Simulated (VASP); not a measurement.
Enthalpies of TiO$_{2}$ started in several structure types, each of which keeps its space group, in meV/atom over the anatase form. Method: PBE GGA, VASP's PBE PAW potentials (set 64) (plane waves; VASP).

```tsv
P (GPa)	anatase	rutile
0	0	32
10	0	-28
30	0	-114
45	0	-154
```

Problem. Which of these forms does PBE make the stable one at each pressure, and where do they cross?

Solution. In PBE the anatase form is lowest at zero pressure, a known failure of this functional, since in experiment bulk anatase is metastable and rutile is the stable form. In PBE rutile takes over from anatase near 5 GPa (by linear interpolation, static lattice, among these forms alone).

Structures that changed their space group on the way, and pressures that one of them lacks, are left out.
